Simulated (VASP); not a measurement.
# NaFeAs in VASP: notebook

One slab, NaFeAs, is run at these levels: PBE+D3(BJ), LDA; tasks: single point.

Everything below comes from runs of VASP 6.6.1. Logs are shortened: lines on timing, memory, paths and dates and some standing lists are left out, and cuts for length are marked.

## Step 1: The slab as given

The cell holds a slab with vacuum, 6 atoms: a = 3.815 Å, b = 3.815 Å, c = 22.980 Å, α = 90.00°, β = 90.00°, γ = 90.00°.

The cell was built by a generator and needn't be a form met in nature.

## Step 2: Single point, PBE+D3(BJ)

INCAR reads:

```
SYSTEM = NaFeAs
ALGO = Fast ; DIPOL = 0.5 0.5 0.500
EDIFF = 1E-6 ; ENCUT = 520
GGA = PE ; IDIPOL = 3
ISIF = 2 ; ISMEAR = 0
IVDW = 12 ; LASPH = .TRUE.
LCHARG = .TRUE. ; LDIPOL = .TRUE.
LELF = .TRUE. ; LREAL = .FALSE.
LVACPOTAV = .TRUE. ; LVHAR = .TRUE.
LWAVE = .FALSE. ; NBANDS = 29
NELM = 100 ; PREC = Accurate
SIGMA = 0.05
```

KPOINTS reads:

```
k-points
0
G
  10 10 1
  0 0 0
```

POSCAR reads:

```
NaFeAs
1.0
    3.8150683777      0.0000000000      0.0000000000
    0.0000000000      3.8150683777      0.0000000000
    0.0000000000      0.0000000000     22.9800000000
Na As Fe
2 2 2
Direct
    0.0000000000      0.5000000000      0.3934213897
    0.5000000000      0.0000000000      0.6065786823
    0.5000000000      0.0000000000      0.4423022281
    0.0000000000      0.5000000000      0.5576977311
    0.0000000000      0.0000000000      0.4999999843
    0.5000000000      0.5000000000      0.4999999843
```

Potentials or basis: VASP PAW PBE potentials, release 64 (Na_pv, As, Fe).

On the command line:

```
cat potpaw_PBE.64/Na_pv/POTCAR potpaw_PBE.64/As/POTCAR potpaw_PBE.64/Fe/POTCAR > POTCAR
mpirun -np 1 vasp_std > vasp.out
```

OUTCAR:

```text
SYSTEM = NaFeAs
   EDIFF = 1E-6
   ENCUT = 520
   GGA = PE
   ISIF = 2
   ISMEAR = 0
   IVDW = 12
   LASPH = .TRUE.
   LREAL = .FALSE.
   NELM = 100
   PREC = Accurate
 IVDW          = 12

 ion  position               nearest neighbor table
   1  0.000  0.500  0.393-
   2  0.500  0.000  0.607-
   3  0.500  0.000  0.442-   5 2.32   6 2.32   6 2.32   5 2.32
   4  0.000  0.500  0.558-   5 2.32   6 2.32   5 2.32   6 2.32
   5  0.000  0.000  0.500-   4 2.32   4 2.32   3 2.32   3 2.32   6 2.70   6 2.70   6 2.70   6 2.70

   6  0.500  0.500  0.500-   4 2.32   4 2.32   3 2.32   3 2.32   5 2.70   5 2.70   5 2.70   5 2.70

  LATTYP: Found a simple tetragonal cell.
 ALAT       =     3.8150683777
 C/A-ratio  =     6.0234831266

  Lattice vectors:

 A1 = (   3.8150683777,   0.0000000000,   0.0000000000)
 A2 = (   0.0000000000,   3.8150683777,   0.0000000000)
 A3 = (   0.0000000000,   0.0000000000,  22.9800000000)

Analysis of symmetry for initial positions (statically):
=====================================================================
 Subroutine PRICEL returns:
 Original cell was already a primitive cell.

 Routine SETGRP: Setting up the symmetry group for a
 simple tetragonal supercell.

 Subroutine GETGRP returns: Found 16 space group operations
 (whereof  8 operations were pure point group operations)
 out of a pool of 16 trial point group operations.

The static configuration has the point symmetry D_2d.
 The point group associated with its full space group is D_4h.

Analysis of symmetry for dynamics (positions and initial velocities):
=====================================================================
 Subroutine PRICEL returns:
 Original cell was already a primitive cell.

 Routine SETGRP: Setting up the symmetry group for a
 simple tetragonal supercell.

 Subroutine GETGRP returns: Found 16 space group operations
 (whereof  8 operations were pure point group operations)
 out of a pool of 16 trial point group operations.

The dynamic configuration has the point symmetry D_2d.
 The point group associated with its full space group is D_4h.

 Subroutine INISYM returns: Found 16 space group operations
 (whereof  8 operations are pure point group operations),
 and found     1 'primitive' translations

----------------------------------------------------------------------------------------

                                     Primitive cell

  volume of cell :     334.4681

  direct lattice vectors                    reciprocal lattice vectors
     3.815068378  0.000000000  0.000000000     0.262118500  0.000000000  0.000000000
     0.000000000  3.815068378  0.000000000     0.000000000  0.262118500  0.000000000
     0.000000000  0.000000000 22.980000000     0.000000000  0.000000000  0.043516101

  length of vectors
     3.815068378  3.815068378 22.980000000     0.262118500  0.262118500  0.043516101

  position of ions in fractional coordinates (direct lattice)
     0.000000000  0.500000000  0.393421390
     0.500000000  0.000000000  0.606578682
     0.500000000  0.000000000  0.442302228
     0.000000000  0.500000000  0.557697731
     0.000000000  0.000000000  0.499999984
     0.500000000  0.500000000  0.499999984

  ion indices of the primitive-cell ions
   primitive index   ion index
                 1           1
                 2           2
                 3           3
                 4           4
                 5           5
                 6           6

----------------------------------------------------------------------------------------

 KPOINTS: k-points

Automatic generation of k-mesh.
 Grid dimensions read from file:
 generate k-points for:   10   10    1

 Generating k-lattice:

  Cartesian coordinates                     Fractional coordinates (reciprocal lattice)
     0.026211850  0.000000000  0.000000000     0.100000000  0.000000000  0.000000000
     0.000000000  0.026211850  0.000000000     0.000000000  0.100000000  0.000000000
     0.000000000  0.000000000  0.043516101     0.000000000  0.000000000  1.000000000

  Length of vectors
     0.026211850  0.026211850  0.043516101

  Shift w.r.t. Gamma in fractional coordinates (k-lattice)
     0.000000000  0.000000000  0.000000000

 Subroutine IBZKPT returns following result:
 ===========================================

 Found     21 irreducible k-points:

 Following reciprocal coordinates:
            Coordinates               Weight
  0.000000  0.000000  0.000000      1.000000
  0.100000  0.000000  0.000000      4.000000
  0.200000  0.000000  0.000000      4.000000
  0.300000  0.000000  0.000000      4.000000
  0.400000  0.000000  0.000000      4.000000
  0.500000  0.000000  0.000000      2.000000
[... 13 lines left out ...]
  0.500000  0.400000  0.000000      4.000000
  0.500000  0.500000  0.000000      1.000000
   k-points           NKPTS =     21   k-points in BZ     NKDIM =     21   number of bands    NBANDS=     29
   number of dos      NEDOS =    301   number of ions     NIONS =      6
   total plane-waves  NPLWV = 141120
   dimension x,y,z NGX =    28 NGY =   28 NGZ =  180
   dimension x,y,z NGXF=    56 NGYF=   56 NGZF=  360
   ions per type =               2   2   2
   NGX,Y,Z   is equivalent  to a cutoff of  12.20, 12.20, 13.02 a.u.
   NGXF,Y,Z  is equivalent  to a cutoff of  24.40, 24.40, 26.04 a.u.
 SYSTEM =  NaFeAs
   PREC   = accura    normal or accurate (medium, high low for compatibility)
   ISTART =      0    job   : 0-new  1-cont  2-samecut
   ICHARG =      2    charge: 1-file 2-atom 10-const
   ISPIN  =      1    spin polarized calculation?
   LNONCOLLINEAR =      F non collinear calculations
   LSORBIT =      F    spin-orbit coupling
   LASPH  =      T    aspherical Exc in radial PAW
   ENCUT  =  520.0 eV  38.22 Ry    6.18 a.u.   7.09  7.09 42.73*2*pi/ulx,y,z
   NELM   =    100;   NELMIN=  2; NELMDL= -5     # of ELM steps
   EDIFF  = 0.1E-05   stopping-criterion for ELM
   LREAL  =      F    real-space projection
   EDIFFG = 0.1E-04   stopping-criterion for IOM
   NSW    =      0    number of steps for IOM
   IBRION =     -1    ionic relax: 0-MD 1-quasi-New 2-CG
   NFREE  =      0    steps in history (QN), initial steepest desc. (CG)
   ISIF   =      2    stress and relaxation
   ISYM   =      2    0-nonsym 1-usesym 2-fastsym
   POTIM  = 0.5000    time-step for ionic-motion
   TEBEG  =    0.0;   TEEND  =   0.0 temperature during run
   PSTRESS=    0.0 pullay stress
   NELECT =      40.0000    total number of electrons
   NUPDOWN=      -1.0000    fix difference up-down
   EMIN   =  10.00;   EMAX   =-10.00  energy-range for DOS
   EFERMI =   0.00;   METHOD = LEGACY
   ISMEAR =     0;   SIGMA  =   0.05  broadening in eV -4-tet -1-fermi 0-gaus
   EFERMI_NEDOS =   21; number of points for ismear=-14 and -15
   IALGO  =     68    algorithm
   IMIX   =      4    mixing-type and parameters
     AMIX     =   0.40;   BMIX     =  1.00
     AMIX_MAG =   1.60;   BMIX_MAG =  1.00
  volume/ion in A,a.u.               =      55.74       376.18
  Fermi-wavevector in a.u.,A,eV,Ry     =   0.806572  1.524201  8.851389  0.650559
  Thomas-Fermi vector in A             =   1.915030
   LORBIT       =      0    0 simple, 1 ext, 2 COOP (PROOUT), +10 PAW based schemes
   GGA     = PE    functional components
   LHFCALC =     F    Hartree Fock is set to
   AEXX    =    0.0000 exact exchange contribution
   IVDW    =    12    specifies the selected vdW correction
   LEPSILON=     F    determine dielectric tensor
   LRPA    =     F    only Hartree local field effects (RPA)
 non-spin polarized calculation
 RMM-DIIS sequential band-by-band and
 Gauss-broadening in eV      SIGMA  =   0.05
  energy-cutoff  :      520.00
  volume of cell :      334.47
 maximum number of plane-waves:      9034
   NGX = 15   NGY = 15   NGZ = 85

 dipolmoment           0.000000      0.000000     -0.000000 electrons x Angstroem

 number of electron      39.9999967 magnetization

 dipolmoment           0.000000      0.000000      0.000014 electrons x Angstroem

 Free energy of the ion-electron system (eV)
  ---------------------------------------------------
  ext. energy  EPLUGINS =         0.00000000
  ---------------------------------------------------
  free energy    TOTEN  =       -29.74464031 eV

  energy without entropy =      -29.73974099  energy(sigma->0) =      -29.74219065

 E-fermi :  -0.0552     XC(G=0):  -3.8336

 val. band max:       -0.0664206326   @ k =   0.1000   0.1000   0.0000
 cond. band min:      -0.0539487327   @ k =   0.4000   0.4000   0.0000
 fundamental gap:      0.0124718999
 Fermi energy:        -0.0551906017

 k-point     1 :       0.0000    0.0000    0.0000
  band No.  band energies     occupation
      1     -24.8753      2.00000
      2     -24.8744      2.00000
      3     -24.8532      2.00000
      4     -24.8532      2.00000
      5     -24.8531      2.00000
      6     -24.8531      2.00000
[... 21 lines left out ...]
     28       4.5309      0.00000
     29       4.7333      0.00000

 k-point     2 :       0.1000    0.0000    0.0000
  band No.  band energies     occupation
      1     -24.8751      2.00000
      2     -24.8742      2.00000
      3     -24.8551      2.00000
      4     -24.8550      2.00000
      5     -24.8530      2.00000
      6     -24.8529      2.00000
[... 21 lines left out ...]
     28       4.7140      0.00000
     29       5.3830      0.00000

 k-point     3 :       0.2000    0.0000    0.0000
  band No.  band energies     occupation
      1     -24.8745      2.00000
      2     -24.8737      2.00000
      3     -24.8601      2.00000
      4     -24.8599      2.00000
      5     -24.8525      2.00000
      6     -24.8523      2.00000
[... 542 lines left out ...]
      5     -24.8674      2.00000
      6     -24.8672      2.00000
[... 21 lines left out ...]
     28       4.6480      0.00000
     29       4.7665      0.00000

 k-point    21 :       0.5000    0.5000    0.0000
  band No.  band energies     occupation
      1     -24.8704      2.00000
      2     -24.8703      2.00000
      3     -24.8692      2.00000
      4     -24.8692      2.00000
      5     -24.8689      2.00000
      6     -24.8689      2.00000
[... 21 lines left out ...]
     28       4.0177      0.00000
     29       4.5003      0.00000

------------------------ aborting loop because EDIFF is reached ----------------------------------------

 Edisp (eV)   -1.55287

 E8    (eV) :    -0.7311

  FORCE on cell =-STRESS in cart. coord.  units (eV):
  Direction    XX          YY          ZZ          XY          YZ          ZX
  --------------------------------------------------------------------------------------
  -------------------------------------------------------------------------------------
  Total       0.13532     0.13532     0.16032     0.00000    -0.00000     0.00000
  in kB       0.64819     0.64819     0.76798     0.00000    -0.00000     0.00000
  external pressure =        0.69 kB  Pullay stress =        0.00 kB

 VOLUME and BASIS-vectors are now :
 -----------------------------------------------------------------------------
  energy-cutoff  :      520.00
  volume of cell :      334.47
      direct lattice vectors                 reciprocal lattice vectors
     3.815068378  0.000000000  0.000000000     0.262118500  0.000000000  0.000000000
     0.000000000  3.815068378  0.000000000     0.000000000  0.262118500  0.000000000
     0.000000000  0.000000000 22.980000000     0.000000000  0.000000000  0.043516101

 POSITION                                       TOTAL-FORCE (eV/Angst)
 -----------------------------------------------------------------------------------
      0.00000      1.90753      9.04082        -0.000000     -0.000000     -0.021083
      1.90753      0.00000     13.93918         0.000000     -0.000000      0.021083
      1.90753      0.00000     10.16411        -0.000000      0.000000     -0.025439
      0.00000      1.90753     12.81589        -0.000000     -0.000000      0.025439
      0.00000      0.00000     11.49000        -0.000000      0.000000     -0.000000
      1.90753      1.90753     11.49000        -0.000000     -0.000000     -0.000000
 -----------------------------------------------------------------------------------
    total drift:                                0.000000      0.000000      0.001445

  FREE ENERGIE OF THE ION-ELECTRON SYSTEM (eV)
  ---------------------------------------------------
  free  energy   TOTEN  =       -31.2975079104 eV

  energy  without entropy=      -31.2926085981  energy(sigma->0) =      -31.29505825

 vacuum level on the upper side and lower side of the slab         2.069         2.069
```

Wall time 3.2 min (1 thread of AMD EPYC 9R45 (Zen 5), shared host); peak memory 0.45 GiB.

What came out:

```yaml
Free_energy: -31.2975 eV
Largest_force: 0.025 eV/Å
Band_gap_on_the_k_mesh: none (metal or under the smearing width)
Dispersion_energy_per_atom: -0.259 eV
Work_function_of_the_upper_face: 2.12 eV
Work_function_of_the_lower_face: 2.12 eV
```

Forces in eV/Å, atoms in the order of the input:
```
Na   0.000  0.000 -0.021
Na   0.000  0.000  0.021
As   0.000  0.000 -0.025
As   0.000  0.000  0.025
Fe   0.000  0.000  0.000
Fe   0.000  0.000  0.000
```

Levels at points of the mesh, in eV from the Fermi level:
| k point | band 16 | band 17 | band 18 | band 19 | band 20 | band 21 | band 22 | band 23 | band 24 | band 25 |
| --- | --- | --- | --- | --- | --- | --- | --- | --- | --- | --- |
| (0.00, 0.00, 0.00) | -0.71 | -0.69 | -0.42 | 0.11 | 0.25 | 0.25 | 0.69 | 0.84 | 1.62 | 1.92 |
| (0.50, 0.00, 0.00) | -1.19 | -0.96 | -0.96 | -0.71 | -0.71 | 0.86 | 0.86 | 2.22 | 2.22 | 2.33 |
| (0.50, 0.50, 0.00) | -1.82 | -1.63 | -1.63 | -0.53 | -0.53 | -0.20 | -0.20 | 1.10 | 1.10 | 3.95 |

Spin polarisation is off, so any magnetic state and its effect on volume and gap are missing.

(Continued in part 2 of 2.)
